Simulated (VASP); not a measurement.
# SrZn2Ge2 with r2SCAN + rVV10: from relaxation to properties

Aim: relax SrZn2Ge2, then compute properties on the relaxed cell. The steps: relaxing cell and atoms (r2SCAN + rVV10), second relaxation, single point with fields (r2SCAN + rVV10), band structure (r2SCAN + rVV10), total and projected DOS (r2SCAN + rVV10), volume scan with r2SCAN + rVV10, fit for r2SCAN + rVV10 and field gradients at the nuclei (r2SCAN + rVV10). The start is a computed cell from the Materials Project.

Program: VASP 6.6.1. Level of theory: r2SCAN with rVV10; plane waves and PAW (Sr_sv, Zn, Ge_d). Results are calculated unless marked as measured.

### Step 1. The structure

Before any relaxation, the start is as follows. The structure is tetragonal, space group I4/mmm (No. 139). Conventional cell: a = 4.390 Å, b = 4.390 Å, c = 10.525 Å, α = 90.00°, β = 90.00°, γ = 90.00°. Nearest to Sr lie 8 Ge at 3.35 Å and 8 Zn at 3.43 Å. Zn has 4 Ge at 2.58 Å and 4 Zn at 3.10 Å and 4 Sr at 3.43 Å nearest. Nearest to Ge lie 1 Ge at 2.53 Å and 4 Zn at 2.58 Å and 4 Sr at 3.35 Å. Farther neighbours are not listed.

### Step 2. Relaxing cell and atoms (r2SCAN + rVV10)

Properties are meant for the cell that this level of theory prefers, so cell and atoms are relaxed first (ISIF = 3) until forces and stress are small; EDIFFG sets the threshold. r2SCAN adds the kinetic-energy density, costs more than a GGA and is run with LASPH. LUSE_VDW switches on a nonlocal correlation term for dispersion.

The input, INCAR:

```
SYSTEM = SrZn2Ge2
PREC = Accurate
ENCUT = 410
EDIFF = 1E-06
NELM = 100
ISMEAR = 1
SIGMA = 0.2
LREAL = .FALSE.
ALGO = Normal
METAGGA = R2SCAN
LUSE_VDW = .TRUE.
IVDW_NL = 2
BPARAM = 11.95
CPARAM = 0.0093
LASPH = .TRUE.
NBANDS = 38
LORBIT = 11
LWAVE = .FALSE.
LCHARG = .FALSE.
KPAR = 4
IBRION = 2
NSW = 60
ISIF = 3
EDIFFG = -0.01
```

The input, POSCAR:

```
SrZn2Ge2
1.0
   -4.3898491574      0.0000000000      0.0000000000
    0.0000000000      4.3898491574      0.0000000000
    2.1949245787     -2.1949245787     -5.2624946394
Sr Zn Ge
1 2 2
Direct
    0.0000000000      0.0000000000      0.0000000000
    0.2500000000      0.7500000000      0.5000000000
    0.7500000000      0.2500000000      0.5000000000
    0.3795852700      0.3795852700      0.7591705400
    0.6204147300      0.6204147300      0.2408294600
```

The input, KPOINTS:

```
Automatic mesh
0
Gamma
5 5 5
0 0 0
```

Potentials, in the order of the species: Sr_sv, Zn and Ge_d (PBE family, release 64).

Launch:

```sh
$ mpirun -np 4 vasp_std
```

The program printed:

```text
[banner, memory and clock lines left out]
running    4 mpi-ranks, on    1 nodes
 distrk:  each k-point on    1 cores,    4 groups
 distr:  one band on    1 cores,    1 groups

 POSCAR found type information on POSCAR SrZnGe
 POSCAR found :  3 types and       5 ions
|                                                                             |
|               ----> ADVICE to this user running VASP <----                  |
|                                                                             |
|     You have switched on vdW-DFT.                                           |
|     This routine was written and supplied by Jiri Klimes. We recommend      |
|     that you carefully read and cite the following publications:            |
|       J. Klimes, D.R. Bowler, A. Michelides                                 |
|          J. Phys.: Cond Matt. 22 022201 (2010)                              |
|       J. Klimes, D.R. Bowler, A. Michelides                                 |
|          Phys. Rev. B. 83, 195131 (2011)                                    |
|     and references therein.                                                 |
|                                                                             |

|                                                                             |
|               ----> ADVICE to this user running VASP <----                  |
|                                                                             |
|     You enforced a specific xc type in the INCAR file but a different       |
|     [... a line on the potential file left out ...]
|     I HOPE YOU KNOW WHAT YOU ARE DOING!                                     |
|                                                                             |

 LDA part: xc-table for (None), standard interpolation
 POSCAR, INCAR and KPOINTS ok, starting setup
 FFT: planning ... GRIDC
 FFT: planning ... GRID_SOFT
 FFT: planning ... GRID
 WAVECAR not read
 entering main loop
       N       E                     dE             d eps       ncg     rms          rms(c)
Total rVV10 correction in eV:      1.7057410    63.9978350
Total rVV10 correction in eV:      1.7057410    63.9978350
Total rVV10 correction in eV:      1.7057410    63.9978350
Total rVV10 correction in eV:      1.7057410    63.9978350
DAV:   1     0.505089445256E+03    0.50509E+03   -0.26863E+04  1554   0.325E+03
DAV:   2     0.219449705798E+02   -0.48314E+03   -0.46585E+03  1368   0.766E+02
DAV:   3    -0.654442237917E+02   -0.87389E+02   -0.85982E+02  1476   0.205E+02
DAV:   4    -0.702765855556E+02   -0.48324E+01   -0.47993E+01  1838   0.523E+01
DAV:   5    -0.704601772918E+02   -0.18359E+00   -0.18330E+00  2002   0.899E+00    0.159E+01
Total rVV10 correction in eV:      1.6946051    63.9978358
Total rVV10 correction in eV:      1.6946051    63.9978358
Total rVV10 correction in eV:      1.6946051    63.9978358
Total rVV10 correction in eV:      1.6946051    63.9978358
DAV:   6    -0.610847306514E+02    0.93754E+01   -0.78455E+00  1946   0.359E+01    0.900E+00
Total rVV10 correction in eV:      1.7026961    63.9978358
Total rVV10 correction in eV:      1.7026961    63.9978358
Total rVV10 correction in eV:      1.7026961    63.9978358
Total rVV10 correction in eV:      1.7026961    63.9978358
DAV:   7    -0.610214466202E+02    0.63284E-01   -0.14673E+00  1654   0.125E+01    0.445E+00
Total rVV10 correction in eV:      1.7070546    63.9978358
Total rVV10 correction in eV:      1.7070546    63.9978358
Total rVV10 correction in eV:      1.7070546    63.9978358
Total rVV10 correction in eV:      1.7070546    63.9978358
DAV:   8    -0.610446789418E+02   -0.23232E-01   -0.16500E-01  1714   0.254E+00    0.104E+00
Total rVV10 correction in eV:      1.7070979    63.9978358
Total rVV10 correction in eV:      1.7070979    63.9978358
Total rVV10 correction in eV:      1.7070979    63.9978358
Total rVV10 correction in eV:      1.7070979    63.9978358
DAV:   9    -0.610437811195E+02    0.89782E-03   -0.21602E-02  1768   0.177E+00    0.459E-01
Total rVV10 correction in eV:      1.7072020    63.9978358
Total rVV10 correction in eV:      1.7072020    63.9978358
Total rVV10 correction in eV:      1.7072020    63.9978358
Total rVV10 correction in eV:      1.7072020    63.9978358
DAV:  10    -0.610444787779E+02   -0.69766E-03   -0.56997E-03  1906   0.608E-01    0.131E-01
Total rVV10 correction in eV:      1.7071947    63.9978358
Total rVV10 correction in eV:      1.7071947    63.9978358
Total rVV10 correction in eV:      1.7071947    63.9978358
Total rVV10 correction in eV:      1.7071947    63.9978358
DAV:  11    -0.610443729332E+02    0.10584E-03   -0.41063E-04  1874   0.176E-01    0.340E-02
Total rVV10 correction in eV:      1.7073589    63.9978358
Total rVV10 correction in eV:      1.7073589    63.9978358
Total rVV10 correction in eV:      1.7073589    63.9978358
Total rVV10 correction in eV:      1.7073589    63.9978358
DAV:  12    -0.610443935862E+02   -0.20653E-04   -0.53561E-05  1688   0.627E-02    0.170E-02
Total rVV10 correction in eV:      1.7073797    63.9978358
Total rVV10 correction in eV:      1.7073797    63.9978358
Total rVV10 correction in eV:      1.7073797    63.9978358
Total rVV10 correction in eV:      1.7073797    63.9978358
DAV:  13    -0.610443943740E+02   -0.78783E-06   -0.63403E-06  1430   0.191E-02
Total rVV10 correction in eV:      1.7074028    63.9978358
Total rVV10 correction in eV:      1.7074028    63.9978358
Total rVV10 correction in eV:      1.7074028    63.9978358
Total rVV10 correction in eV:      1.7074028    63.9978358
Total rVV10 correction in eV:      1.7073986    63.9978358
Total rVV10 correction in eV:      1.7073986    63.9978358
Total rVV10 correction in eV:      1.7073986    63.9978358
Total rVV10 correction in eV:      1.7073986    63.9978358
   1 F= -.61044394E+02 E0= -.61044113E+02  d E =-.610444E+02
 curvature:   0.00 expect dE= 0.000E+00 dE for cont linesearch  0.000E+00
 trial: gam= 0.00000 g(F)=  0.468E-03 g(S)=  0.217E-01 ort = 0.000E+00 (trialstep = 0.100E+01)
 search vector abs. value=  0.221E-01
 bond charge predicted
       N       E                     dE             d eps       ncg     rms          rms(c)
Total rVV10 correction in eV:      1.7087509    63.9978358
Total rVV10 correction in eV:      1.7087509    63.9978358
Total rVV10 correction in eV:      1.7087509    63.9978358
Total rVV10 correction in eV:      1.7087509    63.9978358
DAV:   1    -0.614382936700E+02   -0.39390E+00   -0.56252E+00  1582   0.300E+01    0.457E+00
Total rVV10 correction in eV:      1.6982442    63.9978349
Total rVV10 correction in eV:      1.6982442    63.9978349
Total rVV10 correction in eV:      1.6982442    63.9978349
Total rVV10 correction in eV:      1.6982442    63.9978349
DAV:   2    -0.611318223756E+02    0.30647E+00   -0.11460E+00  1666   0.162E+01    0.178E+00
Total rVV10 correction in eV:      1.6962313    63.9978349
Total rVV10 correction in eV:      1.6962313    63.9978349
Total rVV10 correction in eV:      1.6962313    63.9978349
Total rVV10 correction in eV:      1.6962313    63.9978349
DAV:   3    -0.610741453299E+02    0.57677E-01   -0.75017E-02  1996   0.327E+00    0.897E-01
Total rVV10 correction in eV:      1.6944398    63.9978349
Total rVV10 correction in eV:      1.6944398    63.9978349
Total rVV10 correction in eV:      1.6944398    63.9978349
Total rVV10 correction in eV:      1.6944398    63.9978349
DAV:   4    -0.610562521638E+02    0.17893E-01   -0.22253E-02  2138   0.110E+00    0.315E-01
Total rVV10 correction in eV:      1.6943694    63.9978349
Total rVV10 correction in eV:      1.6943694    63.9978349
Total rVV10 correction in eV:      1.6943694    63.9978349
Total rVV10 correction in eV:      1.6943694    63.9978349
DAV:   5    -0.610555487145E+02    0.70345E-03   -0.28773E-03  1886   0.452E-01    0.183E-01
Total rVV10 correction in eV:      1.6942590    63.9978349
Total rVV10 correction in eV:      1.6942590    63.9978349
Total rVV10 correction in eV:      1.6942590    63.9978349
Total rVV10 correction in eV:      1.6942590    63.9978349
DAV:   6    -0.610554221067E+02    0.12661E-03   -0.57255E-04  1922   0.183E-01    0.389E-02
Total rVV10 correction in eV:      1.6942251    63.9978349
Total rVV10 correction in eV:      1.6942251    63.9978349
Total rVV10 correction in eV:      1.6942251    63.9978349
Total rVV10 correction in eV:      1.6942251    63.9978349
DAV:   7    -0.610554195014E+02    0.26053E-05   -0.46838E-05  1706   0.444E-02    0.229E-02
Total rVV10 correction in eV:      1.6942118    63.9978349
Total rVV10 correction in eV:      1.6942118    63.9978349
Total rVV10 correction in eV:      1.6942118    63.9978349
Total rVV10 correction in eV:      1.6942118    63.9978349
DAV:   8    -0.610554181631E+02    0.13383E-05   -0.67120E-06  1718   0.173E-02    0.646E-03
Total rVV10 correction in eV:      1.6942038    63.9978349
Total rVV10 correction in eV:      1.6942038    63.9978349
Total rVV10 correction in eV:      1.6942038    63.9978349
Total rVV10 correction in eV:      1.6942038    63.9978349
DAV:   9    -0.610554199231E+02   -0.17599E-05   -0.16502E-06  1054   0.171E-02    0.279E-03
Total rVV10 correction in eV:      1.6941979    63.9978349
Total rVV10 correction in eV:      1.6941979    63.9978349
Total rVV10 correction in eV:      1.6941979    63.9978349
Total rVV10 correction in eV:      1.6941979    63.9978349
DAV:  10    -0.610554207905E+02   -0.86743E-06   -0.40683E-07   786   0.502E-03
Total rVV10 correction in eV:      1.6941991    63.9978349
Total rVV10 correction in eV:      1.6941991    63.9978349
Total rVV10 correction in eV:      1.6941991    63.9978349
Total rVV10 correction in eV:      1.6941991    63.9978349
Total rVV10 correction in eV:      1.6941983    63.9978349
Total rVV10 correction in eV:      1.6941983    63.9978349
Total rVV10 correction in eV:      1.6941983    63.9978349
Total rVV10 correction in eV:      1.6941983    63.9978349
   2 F= -.61055421E+02 E0= -.61054744E+02  d E =-.110264E-01
[...]
3 F= -.61055496E+02 E0= -.61054865E+02  d E =-.111019E-01
[...]
4 F= -.61055482E+02 E0= -.61054859E+02  d E =-.110873E-01
[...]
5 F= -.61055643E+02 E0= -.61054912E+02  d E =-.161414E-03
[...]
6 F= -.61055641E+02 E0= -.61054893E+02  d E =-.159753E-03
 curvature:  -0.57 expect dE=-0.340E-04 dE for cont linesearch -0.905E-07
 trial: gam= 0.20318 g(F)=  0.172E-04 g(S)=  0.422E-04 ort =-0.756E-05 (trialstep = 0.101E+01)
 search vector abs. value=  0.712E-04
 bond charge predicted
       N       E                     dE             d eps       ncg     rms          rms(c)
Total rVV10 correction in eV:      1.6963986    63.9978348
Total rVV10 correction in eV:      1.6963986    63.9978348
Total rVV10 correction in eV:      1.6963986    63.9978348
Total rVV10 correction in eV:      1.6963986    63.9978348
DAV:   1    -0.610562492051E+02   -0.60699E-03   -0.12700E-02  1642   0.122E+00    0.178E-01
Total rVV10 correction in eV:      1.6960162    63.9978347
Total rVV10 correction in eV:      1.6960162    63.9978347
Total rVV10 correction in eV:      1.6960162    63.9978347
Total rVV10 correction in eV:      1.6960162    63.9978347
DAV:   2    -0.610558429473E+02    0.40626E-03   -0.18993E-03  1564   0.605E-01    0.805E-02
Total rVV10 correction in eV:      1.6959364    63.9978347
Total rVV10 correction in eV:      1.6959364    63.9978347
Total rVV10 correction in eV:      1.6959364    63.9978347
Total rVV10 correction in eV:      1.6959364    63.9978347
DAV:   3    -0.610557216856E+02    0.12126E-03   -0.13658E-04  1828   0.128E-01    0.383E-02
Total rVV10 correction in eV:      1.6958664    63.9978347
Total rVV10 correction in eV:      1.6958664    63.9978347
Total rVV10 correction in eV:      1.6958664    63.9978347
Total rVV10 correction in eV:      1.6958664    63.9978347
DAV:   4    -0.610556857496E+02    0.35936E-04   -0.45162E-05  2172   0.512E-02    0.115E-02
Total rVV10 correction in eV:      1.6958677    63.9978347
Total rVV10 correction in eV:      1.6958677    63.9978347
Total rVV10 correction in eV:      1.6958677    63.9978347
Total rVV10 correction in eV:      1.6958677    63.9978347
DAV:   5    -0.610556830227E+02    0.27269E-05   -0.64777E-06  1596   0.225E-02    0.751E-03
Total rVV10 correction in eV:      1.6958656    63.9978347
Total rVV10 correction in eV:      1.6958656    63.9978347
Total rVV10 correction in eV:      1.6958656    63.9978347
Total rVV10 correction in eV:      1.6958656    63.9978347
DAV:   6    -0.610556798219E+02    0.32007E-05   -0.80137E-07   982   0.850E-03    0.116E-03
Total rVV10 correction in eV:      1.6958637    63.9978347
Total rVV10 correction in eV:      1.6958637    63.9978347
Total rVV10 correction in eV:      1.6958637    63.9978347
Total rVV10 correction in eV:      1.6958637    63.9978347
DAV:   7    -0.610556796731E+02    0.14889E-06   -0.18797E-07   732   0.395E-03
Total rVV10 correction in eV:      1.6958642    63.9978347
Total rVV10 correction in eV:      1.6958642    63.9978347
Total rVV10 correction in eV:      1.6958642    63.9978347
Total rVV10 correction in eV:      1.6958642    63.9978347
Total rVV10 correction in eV:      1.6958640    63.9978347
Total rVV10 correction in eV:      1.6958640    63.9978347
Total rVV10 correction in eV:      1.6958640    63.9978347
Total rVV10 correction in eV:      1.6958640    63.9978347
   7 F= -.61055680E+02 E0= -.61054887E+02  d E =-.382019E-04
 trial-energy change:   -0.000038  1 .order   -0.000015   -0.000058    0.000028
 step:   0.8724(harm=  0.6840)  dis= 0.00045  next Energy=   -61.055681 (dE=-0.400E-04)
 reached required accuracy - stopping structural energy minimisation
```

Wall time 5.2 min (4 MPI ranks of AMD EPYC 9R45, shared host); peak memory 1.4 GiB; 20 min of CPU time.

The logs omit lines about the potential files and the build; timing stands in the text.

From OUTCAR (step 2):

```text
ion  position               nearest neighbor table
   1  0.000  0.000  0.000-   5 3.35   5 3.35   5 3.35   4 3.35   5 3.35   4 3.35   4 3.35   4 3.35
                             3 3.43   2 3.43   3 3.43   2 3.43   3 3.43   3 3.43   2 3.43   2 3.43
   2  0.250  0.750  0.500-   4 2.58   4 2.58   5 2.58   5 2.58   1 3.43   1 3.43   1 3.43   1 3.43

  LATTYP: Found a body centered tetragonal cell.
 ALAT       =     4.3898491574
 C/A-ratio  =     2.3975742449

 Subroutine GETGRP returns: Found 16 space group operations
 (whereof 16 operations were pure point group operations)

The static configuration has the point symmetry D_4h.

 Found     18 irreducible k-points:

   k-points           NKPTS =     18   k-points in BZ     NKDIM =     18   number of bands    NBANDS=     38

   dimension x,y,z NGX =    30 NGY =   30 NGZ =   40
   dimension x,y,z NGXF=    60 NGYF=   60 NGZF=   80

   ENCUT  =  410.0 eV  30.13 Ry    5.49 a.u.   7.25  7.25 10.09*2*pi/ulx,y,z

   NELECT =      62.0000    total number of electrons

 k-points in reciprocal lattice and weights: Automatic mesh
   0.00000000  0.00000000  0.00000000       0.008
   0.20000000  0.00000000  0.00000000       0.064
   0.40000000  0.00000000  0.00000000       0.064
   0.20000000  0.20000000  0.00000000       0.064
   0.40000000  0.20000000  0.00000000       0.128
  -0.40000000  0.20000000  0.00000000       0.128
  -0.20000000  0.20000000  0.00000000       0.032
   0.40000000  0.40000000  0.00000000       0.064
  -0.40000000  0.40000000  0.00000000       0.032
[...]
0.00000000  0.00000000  0.40000000       0.016
   0.20000000  0.00000000  0.40000000       0.032

 average (electrostatic) potential at core
       1 -41.5343       2 -40.8094       3 -40.8094       4 -79.3852       5 -79.3852

 E-fermi :   4.8695

 k-point     1 :       0.0000    0.0000    0.0000
  band No.  band energies     occupation
    ...
     29       2.1076      2.00000
     30       4.1395      2.00000
     31       4.1395      2.00000
     32       4.3405      2.00118
     33       4.8007      1.54604
     34       6.3432     -0.00000
     35       7.4258     -0.00000
     36       8.6289     -0.00000
     37       9.7300      0.00000
     38      10.6206      0.00000

 k-point     2 :       0.2000    0.0000    0.0000
  band No.  band energies     occupation
    ...
     27      -0.4463      2.00000
     28       0.8633      2.00000
     29       2.4003      2.00000
     30       2.8090      2.00000
     31       3.8784      2.00000
     32       5.1557     -0.06120
     33       6.1813     -0.00000
     34       7.1206     -0.00000
     35       8.7797     -0.00000
     36       9.0853      0.00000
    ...

 k-point     3 :       0.4000    0.0000    0.0000
  band No.  band energies     occupation
    ...
     27      -0.6991      2.00000
     28       0.0669      2.00000
     29       2.6161      2.00000
     30       3.1494      2.00000
     31       4.1772      2.00001
     32       5.4717     -0.00018
     33       6.1204     -0.00000
     34       6.4862     -0.00000
     35       7.4685     -0.00000
     36       9.2258      0.00000
    ...

  Total        0.0251742      0.0251742      0.0465804      0.0000000      0.0000000     -0.0000000
  in kB        0.4058571      0.4058571      0.7509673      0.0000000      0.0000000     -0.0000000
  external PRESSURE =       0.5208938 kB  Pullay stress =       0.0000000 kB

  energy-cutoff  :      410.00
  volume of cell :       99.38
      direct lattice vectors                 reciprocal lattice vectors
    -4.373900099 -0.000000000  0.000000000    -0.228628907  0.000000000 -0.096253056
     0.000000000  4.373900099  0.000000000    -0.000000000  0.228628907 -0.096253056
     2.186950050 -2.186950050 -5.194640247    -0.000000000  0.000000000 -0.192506113

 POSITION                                       TOTAL-FORCE (eV/Angst)
 -----------------------------------------------------------------------------------
     -2.18695      2.18695     -5.19464        -0.000000      0.000000      0.000000
      0.00000      2.18695     -2.59732        -0.000000      0.000000      0.000000
     -2.18695      0.00000     -2.59732         0.000000     -0.000000     -0.000000
      0.00000      0.00000     -3.94676         0.000000     -0.000000      0.009470
     -2.18695      2.18695     -1.24788        -0.000000      0.000000     -0.009470
 -----------------------------------------------------------------------------------
    total drift:                               -0.000000      0.000000      0.000000

  FREE ENERGIE OF THE ION-ELECTRON SYSTEM (eV)
  ---------------------------------------------------
  free  energy   TOTEN  =       -61.0556796731 eV

  energy  without entropy=      -61.0533026118  energy(sigma->0) =      -61.05488732

 reached required accuracy - stopping structural energy minimisation

 total charge
# of ion       s       p       d       tot
------------------------------------------
    1        2.006   5.855   0.237   8.098
    2        0.595   0.481   9.738  10.814
    3        0.595   0.481   9.738  10.814
    4        1.100   1.316  10.005  12.421
    5        1.100   1.316  10.005  12.421
--------------------------------------------------
tot          5.396   9.449  39.723  54.568

[... 3 further parts left out ...]
```

The k-mesh is coarse for a metal. The PAW data sets were made with PBE, which is usual practice but a small mismatch for other functionals. The run keeps the 16 symmetry operations of its start, so it cannot find a distortion of lower symmetry.

(Part 1 of 8 ends here.)

[Lines on the potential files, build, host, timing and source positions are cut from VASP's logs without a mark.]

[Logs are printed without paths, hosts, clocks, repeated set-up lines and the standing remarks that a program may print on its own settings, such as how far it seeks lower states.]

[Hosts, paths, dates, database ids (printed as entryN), source tags and the programs' standing remarks are cut or masked in the printed files.]

[A measured line is paired with the nearest computed mode of its activity, which favours agreement.]

[In band tables of VASP the shares of atoms and orbitals are scaled to a sum of 1 inside the atoms' spheres.]
